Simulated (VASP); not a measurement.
All values below come from PBE GGA, VASP's PBE PAW potentials (set 64) (plane waves; VASP).

The input files of a VASP run:

### INCAR
```
LREAL  =  .FALSE.   ! projection in real space or not
ENCUT  =  300
ISIF  =  2   ! forces and stress, cell fixed
ISMEAR  =  -1
LWAVE  =  .FALSE.
SIGMA  =  0.1
ALGO  =  Normal
LASPH  =  .TRUE.   ! aspherical one-centre terms
SYSTEM  =  SnS2
GGA  =  PE   ! PBE
EDIFF  =  1E-6   ! SCF stop (eV)
PREC  =  Accurate
NELM  =  100
LCHARG  =  .FALSE.
LMAXMIX  =  4   ! l cut-off of mixed one-centre charges
```

**POSCAR**
```
SnS2
1.0
  3.5240270000   0.0000000000   0.0000000000
 -1.7620140000   3.0518960000   0.0000000000
  0.0000000000   0.0000000000  16.9362990000
Sn S
1 2
Cart
  0.0000000000   0.0000000000   8.4681495000
 -0.0000020953   2.0345983506   9.9363064514
  1.7620150953   1.0172976494   6.9999925486
```

### KPOINTS
```
Automatic mesh
0
Gamma
6 6 1
0 0 0
```

POTCAR, in this order: Sn_d S (PBE.64 set). Program: vasp_std.

At this cut-off the stress carries a Pulay error, which pulls relaxed volumes low. The cell holds a wide vacuum, so values per volume refer to the whole cell.

**Question.** What does the run give for the energy per atom (σ→0)?

**Answer.** 
```yaml
energy per atom (σ→0): -4324 meV/atom
```

### OSZICAR
```
...
DAV:  14    -0.129725575791E+02   -0.43388E-04   -0.80705E-06   289   0.154E-02    0.790E-03
DAV:  15    -0.129726005266E+02   -0.42948E-04   -0.13190E-05   281   0.182E-02    0.761E-03
DAV:  16    -0.129726104783E+02   -0.99517E-05   -0.48681E-07   276   0.104E-02    0.449E-03
DAV:  17    -0.129726399269E+02   -0.29449E-04   -0.11384E-06   224   0.430E-03    0.307E-03
DAV:  18    -0.129726443429E+02   -0.44160E-05   -0.12646E-07   259   0.288E-03    0.203E-03
DAV:  19    -0.129726492058E+02   -0.48629E-05   -0.16158E-07   214   0.154E-03    0.793E-04
DAV:  20    -0.129726498173E+02   -0.61156E-06   -0.15049E-08   234   0.708E-04
   1 F= -.12972650E+02 E0= -.12972592E+02  d E =-.115221E-03
```

The cell is a sheet with vacuum, built from a generated structure.
